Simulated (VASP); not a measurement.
# Line-ups at interfaces of Si, part 2 of 3

Wanted: valence and conduction offsets of Ge, 4 layers, Ge, 8 layers and Ge, 12 layers on Si (001), and what a better gap does to them.

VASP 6.6.1, plane waves and PAW; the level of theory is named at each step.

So far. Step 3 (Bulk band edges, LDA): The run ends at a pressure of -0.03 GPa.

## Step 6: Bulk band edges, LDA

A bulk run places the partner's levels against the mean potential at its cores.

Level: LDA; plane waves and PAW (Ge_d).

Contents of INCAR:

```
SYSTEM = Ge
PREC = Accurate
ENCUT = 420
EDIFF = 1E-06
NELM = 100
ISMEAR = 0
SIGMA = 0.02
LREAL = .FALSE.
ALGO = Normal
GGA = CA
NBANDS = 33
LASPH = .TRUE.
LWAVE = .FALSE.
LCHARG = .FALSE.
KPAR = 8
```

Contents of POSCAR:

```
Ge
1.0
    3.8225565720      0.0000000000      0.0000000000
    0.0000000000      3.8225565720      0.0000000000
    0.0000000000      0.0000000000      5.7685387590
Ge
4
Direct
    0.0000000000      0.0000000000      0.0000000000
    0.5000000000      0.0000000000      0.2500000000
    0.5000000000      0.5000000000      0.5000000000
    0.0000000000      0.5000000000      0.7500000000
```

Contents of KPOINTS:

```
Automatic mesh
0
Gamma
7 7 5
0 0 0
```

Contents of KPOINTS_OPT:

```
Line mode
6
Line-mode
Reciprocal
  0.00000000   0.00000000  -0.35000000
  0.00000000   0.00000000  -0.05000000

  0.32500000   0.32500000   0.00000000
  0.49500000   0.49500000   0.00000000

  0.49500000   0.00000000   0.49500000
  0.00000000   0.49500000   0.49500000
```

The projector-augmented-wave data sets are Ge_d (LDA family, release 64).

Command:

```bash
> mpirun -np 8 vasp_std
```

What it wrote:

```text
[... set-up lines as in an earlier step ...]
 entering main loop
       N       E                     dE             d eps       ncg     rms          rms(c)
DAV:   1     0.456854742812E+03    0.45685E+03   -0.25842E+04  2212   0.421E+03
DAV:   2     0.553345693326E+02   -0.40152E+03   -0.39546E+03  1980   0.767E+02
DAV:   3    -0.175052906290E+02   -0.72840E+02   -0.72231E+02  2198   0.204E+02
DAV:   4    -0.209777292218E+02   -0.34724E+01   -0.34673E+01  2239   0.543E+01
[...]
DAV:  10    -0.206359946748E+02    0.67890E-05   -0.17083E-05  2413   0.533E-02    0.152E-02
DAV:  11    -0.206359928668E+02    0.18080E-05   -0.48728E-06  1723   0.251E-02    0.234E-03
DAV:  12    -0.206359928122E+02    0.54541E-07   -0.72312E-07  1142   0.110E-02
   1 F= -.20635993E+02 E0= -.20635867E+02  d E =-.251633E-03
 Start KPOINTS_OPT (optional k-point list driver)
k-point batch [1-18\18]
       N       E                     dE             ncg
DAV:   1    -0.478721076741E+04   -0.25635E+05     1300
DAV:   2    -0.119902096322E+05   -0.72030E+04     1212
DAV:   3    -0.133031348569E+05   -0.13129E+04     1354
DAV:   4    -0.133662935399E+05   -0.63159E+02     1256
[...]
DAV:   8    -0.133677947676E+05   -0.62565E-04     1382
DAV:   9    -0.133677947698E+05   -0.21851E-05     1020
DAV:  10    -0.133677947699E+05   -0.16475E-06      798
```

Run time: 18 s. Hardware: 8 MPI ranks of Intel Xeon Platinum 8375C at 2.90GHz (Ice Lake), shared host; peak memory 1.6 GiB.

Parts of OUTCAR (step 6):

```text
  Total        3.0683933      3.0683933     -0.0209784      0.0000000      0.0000000      0.0000000
  in kB       58.3240876     58.3240876     -0.3987570      0.0000000      0.0000000      0.0000000
  external PRESSURE =      38.7498061 kB  Pullay stress =       0.0000000 kB

 POSITION                                       TOTAL-FORCE (eV/Angst)
 -----------------------------------------------------------------------------------
      0.00000      0.00000      0.00000        -0.000000     -0.000000     -0.000000
      1.91128      0.00000      1.44213         0.000000      0.000000      0.000000
      1.91128      1.91128      2.88427        -0.000000      0.000000      0.000000
      0.00000      1.91128      4.32640         0.000000      0.000000     -0.000000
 -----------------------------------------------------------------------------------
    total drift:                                0.000000      0.000000      0.000000

  FREE ENERGIE OF THE ION-ELECTRON SYSTEM (eV)
  ---------------------------------------------------
  free  energy   TOTEN  =       -20.6359928122 eV

  energy  without entropy=      -20.6357411790  energy(sigma->0) =      -20.63586700

[... 1 part as in an earlier step ...]

[... 2 further parts left out ...]
[key lines of the parts left out:]
E-fermi :   5.6349
```

Read from the output:

| Property | Result |
| --- | --- |
| energy(sigma→0) of the program | -20.6359 eV |
| stress, compression positive | xx, yy, zz 5.83, 5.83, -0.04 GPa |

The run ends at a pressure of 3.87 GPa.

## Step 7: Bulk band edges, HSE06

At this level only the shift of the partner's edges against the mean potential of the cell is used.

Level: HSE06; plane waves and PAW (Ge_d).

Contents of INCAR:

```
SYSTEM = Ge
PREC = Accurate
ENCUT = 420
EDIFF = 1E-06
NELM = 100
ISMEAR = 0
SIGMA = 0.02
LREAL = .FALSE.
ALGO = Normal
LHFCALC = .TRUE.
AEXX = 0.25
GGA = PE
HFSCREEN = 0.2
LASPH = .TRUE.
NBANDS = 33
PRECFOCK = Fast
LWAVE = .FALSE.
LCHARG = .FALSE.
KPAR = 4
```

POSCAR is that of step 6.

Contents of KPOINTS:

```
Automatic mesh
0
Gamma
4 4 3
0 0 0
```

KPOINTS_OPT is that of step 6.

Command:

```bash
> mpirun -np 8 vasp_std
```

What it wrote:

```text
[banner, memory and clock lines left out]
running    8 mpi-ranks, on    1 nodes
[...]
[... a notice as in an earlier step ...]

 [... a notice as in an earlier step ...]

 LDA part: xc-table for (Slater+PW92), standard interpolation
|                                                                             |
|           W    W    AA    RRRRR   N    N  II  N    N   GGGG   !!!           |
|           W    W   A  A   R    R  NN   N  II  NN   N  G    G  !!!           |
|           W    W  A    A  R    R  N N  N  II  N N  N  G       !!!           |
|           W WW W  AAAAAA  RRRRR   N  N N  II  N  N N  G  GGG   !            |
|           WW  WW  A    A  R   R   N   NN  II  N   NN  G    G                |
|           W    W  A    A  R    R  N    N  II  N    N   GGGG   !!!           |
|                                                                             |
|     The number of bands has been changed from the values supplied in        |
|     The orbitals not found in the WAVECAR file will be initialized with     |
[...]
DAV:  11    -0.210962830829E+02    0.11250E-05   -0.38237E-07   486   0.928E-03    0.174E-02
DAV:  12    -0.210962821113E+02    0.97159E-06   -0.20693E-07   490   0.618E-03
   1 F= -.21096282E+02 E0= -.21096282E+02  d E =-.277839E-11
 Start KPOINTS_OPT (optional k-point list driver)
k-point batch [1-12\18]
       N       E                     dE             ncg
DAV:   1    -0.431373642084E+04   -0.16198E+05      892
DAV:   2    -0.100017504566E+05   -0.56880E+04      824
DAV:   3    -0.109413325421E+05   -0.93958E+03      852
DAV:   4    -0.110023983378E+05   -0.61066E+02      890
[...]
DAV:   8    -0.110045618707E+05   -0.61518E-04      972
DAV:   9    -0.110045618722E+05   -0.15012E-05      654
DAV:  10    -0.110045618724E+05   -0.13624E-06      472
k-point batch [13-18\18]
       N       E                     dE             ncg
DAV:   1     0.781390993316E+04   -0.10534E+05      464
DAV:   2     0.503500332848E+04   -0.27789E+04      408
DAV:   3     0.457447394404E+04   -0.46053E+03      424
DAV:   4     0.454369660116E+04   -0.30777E+02      450
DAV:   5     0.454257583781E+04   -0.11208E+01      464
DAV:   6     0.454255433792E+04   -0.21500E-01      504
DAV:   7     0.454255358372E+04   -0.75420E-03      560
DAV:   8     0.454255356797E+04   -0.15756E-04      486
DAV:   9     0.454255356781E+04   -0.15439E-06      302
```

The job ended after 15 min (8 MPI ranks; peak memory 2.2 GiB).

OUTCAR, selected parts (step 7):

```text
 POSITION                                       TOTAL-FORCE (eV/Angst)
 -----------------------------------------------------------------------------------
      0.00000      0.00000      0.00000        -0.000000     -0.000000      0.000000
      1.91128      0.00000      1.44213         0.000000     -0.000000      0.000000
      1.91128      1.91128      2.88427        -0.000000      0.000000      0.000000
      0.00000      1.91128      4.32640         0.000000     -0.000000      0.000000
 -----------------------------------------------------------------------------------
    total drift:                               -0.000015     -0.000002      0.000013

  FREE ENERGIE OF THE ION-ELECTRON SYSTEM (eV)
  ---------------------------------------------------
  free  energy   TOTEN  =       -21.0962821113 eV

  energy  without entropy=      -21.0962821113  energy(sigma->0) =      -21.09628211

[... 1 part as in an earlier step ...]

[... 2 further parts left out ...]
[key lines of the parts left out:]
E-fermi :   5.7030
```

This run gave:

```
energy(sigma→0) of the program : -21.0963 eV
```

## Step 8: Relax the interface, LDA

Superlattice of 12 atoms of Si and 4 of Ge, 4 layers on the Si lattice. Atoms relax, and the height is moved while the normal stress exceeds 0.4 GPa, three times at most; a third move is not followed by a relaxation.

Level: LDA; plane waves and PAW (Si, Ge_d).

System, named by how it was started: Si/Ge, 4 layers (001). The cell holds 16 atoms: 12 Si and 4 Ge. Its edges and angles: a = 3.823 Å, b = 3.823 Å, c = 21.973 Å, α = 90.0°, β = 90.0°, γ = 90.0°. It derives from Si. Superlattice of 12 atoms of Si and 4 of Ge, 4 layers on the Si lattice. The structure's axis is c.

Contents of INCAR:

```
SYSTEM = Si3Ge
PREC = Normal
ENCUT = 420
EDIFF = 1E-05
NELM = 120
ISMEAR = 0
SIGMA = 0.05
LREAL = Auto
ALGO = Fast
GGA = CA
NBANDS = 68
LASPH = .TRUE.
LORBIT = 11
LWAVE = .FALSE.
LCHARG = .FALSE.
KPAR = 4
NCORE = 2
IBRION = 2
NSW = 60
ISIF = 2
EDIFFG = -0.03
POTIM = 0.4
MAXMIX = 40
ISYM = 2
```

Contents of POSCAR:

```
Si3Ge
1.0
    3.8225565720      0.0000000000      0.0000000000
    0.0000000000      3.8225565720      0.0000000000
    0.0000000000      0.0000000000     21.9729335770
Si Ge
12 4
Direct
    0.0000000000      0.0000000000      0.0000000000
    0.5000000000      0.0000000000      0.0614248660
    0.5000000000      0.5000000000      0.1228497320
    0.0000000000      0.5000000000      0.1842745980
    0.0000000000      0.0000000000      0.2456994640
    0.5000000000      0.0000000000      0.3071243300
    0.5000000000      0.5000000000      0.3685491960
    0.0000000000      0.5000000000      0.4299740620
    0.0000000000      0.0000000000      0.4913989280
    0.5000000000      0.0000000000      0.5528237940
    0.5000000000      0.5000000000      0.6142486600
    0.0000000000      0.5000000000      0.6756735260
    0.0000000000      0.0000000000      0.7393882770
    0.5000000000      0.0000000000      0.8050206010
    0.5000000000      0.5000000000      0.8706529250
    0.0000000000      0.5000000000      0.9362852490
```

Contents of KPOINTS:

```
Automatic mesh
0
Gamma
6 6 1
0 0 0
```

PAW data sets: Si and Ge_d (LDA family, release 64).

Command:

```bash
> mpirun -np 8 vasp_std
```

What it wrote:

```text
[banner, memory and clock lines left out]
running    8 mpi-ranks, on    1 nodes
[...]
LDA part: xc-table for (Slater(with rela. corr.)+CA(PZ))
 , standard interpolation
 POSCAR, INCAR and KPOINTS ok, starting setup
[...]
entering main loop
       N       E                     dE             d eps       ncg     rms          rms(c)
DAV:   1     0.928582747390E+03    0.92858E+03   -0.38719E+04  2880   0.224E+03
DAV:   2     0.919565651689E+02   -0.83663E+03   -0.79150E+03  2176   0.704E+02
DAV:   3    -0.811874559024E+02   -0.17314E+03   -0.16545E+03  2472   0.175E+02
DAV:   4    -0.937417939094E+02   -0.12554E+02   -0.12424E+02  2720   0.562E+01
[...]
RMM:  13    -0.920848909830E+02   -0.20601E-03   -0.38133E-04  2106   0.616E-02    0.133E-01
RMM:  14    -0.920846938585E+02    0.19712E-03   -0.43488E-04  2167   0.648E-02    0.399E-02
RMM:  15    -0.920847010797E+02   -0.72212E-05   -0.79488E-05  2270   0.246E-02
   1 F= -.92084701E+02 E0= -.92084700E+02  d E =-.920847E+02
[...]
N       E                     dE             d eps       ncg     rms          rms(c)
DAV:   1    -0.920852773694E+02   -0.58351E-03   -0.22752E-01  2580   0.183E+00    0.639E-02
RMM:   2    -0.920855649649E+02   -0.28760E-03   -0.30106E-03  2687   0.303E-01    0.304E-02
RMM:   3    -0.920856618683E+02   -0.96903E-04   -0.97109E-04  2728   0.151E-01    0.375E-02
RMM:   4    -0.920856681960E+02   -0.63277E-05   -0.21428E-04  2586   0.699E-02    0.399E-02
RMM:   5    -0.920856730985E+02   -0.49025E-05   -0.34569E-05  1585   0.280E-02
   2 F= -.92085673E+02 E0= -.92085672E+02  d E =-.972019E-03
 trial-energy change:   -0.000972  1 .order   -0.000925   -0.001599   -0.000252
 step:   1.1505(harm=  1.1868)  dis= 0.00550  next Energy=   -92.085692 (dE=-0.991E-03)
 reached required accuracy - stopping structural energy minimisation
```

Run time: 60 s. Hardware: 8 MPI ranks; peak memory 1.8 GiB; 5.2 min of CPU time.

OUTCAR, selected parts (step 8):

```text
  Total        2.8336661      2.9771728     -0.7027783      0.0000000      0.0000000      0.0000000
  in kB       14.1404548     14.8565766     -3.5069782      0.0000000      0.0000000      0.0000000
  external PRESSURE =       8.4966844 kB  Pullay stress =       0.0000000 kB

 POSITION                                       TOTAL-FORCE (eV/Angst)
 -----------------------------------------------------------------------------------
      0.00000      0.00000     21.97180         0.000000      0.000000      0.006920
      1.91128      0.00000      1.34775         0.000000      0.000000     -0.026973
      1.91128      1.91128      2.69945         0.000000      0.000000     -0.007052
      0.00000      1.91128      4.04993         0.000000      0.000000      0.008253
      0.00000      0.00000      5.39906         0.000000      0.000000      0.008656
      1.91128      0.00000      6.74845         0.000000      0.000000      0.002531
      1.91128      1.91128      8.09808         0.000000      0.000000     -0.002531
      0.00000      1.91128      9.44747         0.000000      0.000000     -0.008656
      0.00000      0.00000     10.79660         0.000000      0.000000     -0.008253
      1.91128      0.00000     12.14708         0.000000      0.000000      0.007052
      1.91128      1.91128     13.49878         0.000000      0.000000      0.026973
      0.00000      1.91128     14.84767         0.000000      0.000000     -0.006920
      0.00000      0.00000     16.24175         0.000000      0.000000     -0.022658
      1.91128      0.00000     17.69011         0.000000      0.000000     -0.025153
      1.91128      1.91128     19.12935         0.000000      0.000000      0.025153
      0.00000      1.91128     20.57771         0.000000      0.000000      0.022658
 -----------------------------------------------------------------------------------
    total drift:                               -0.000000     -0.000000      0.000093

  FREE ENERGIE OF THE ION-ELECTRON SYSTEM (eV)
  ---------------------------------------------------
  free  energy   TOTEN  =       -92.0856730985 eV

  energy  without entropy=      -92.0856708744  energy(sigma->0) =      -92.08567199

[... 1 part as in an earlier step ...]

[... 3 further parts left out ...]
[key lines of the parts left out:]
E-fermi :   6.0405
```

Read from the output:

* energy(sigma→0) of the program: -92.0857 eV
* stress, compression positive: xx, yy, zz 1.41, 1.49, -0.35 GPa
* ionic steps: 2

(Part 2 of 3 ends here.)

[Lines on the potential files, build, host, timing and source positions are cut from VASP's logs without a mark.]

[Logs are printed without paths, hosts, clocks, repeated set-up lines and the standing remarks that a program may print on its own settings, such as how far it seeks lower states.]

[Hosts, paths, dates, database ids (printed as entryN), source tags and the programs' standing remarks are cut or masked in the printed files.]

[In band tables of VASP the shares of atoms and orbitals are scaled to a sum of 1 inside the atoms' spheres.]
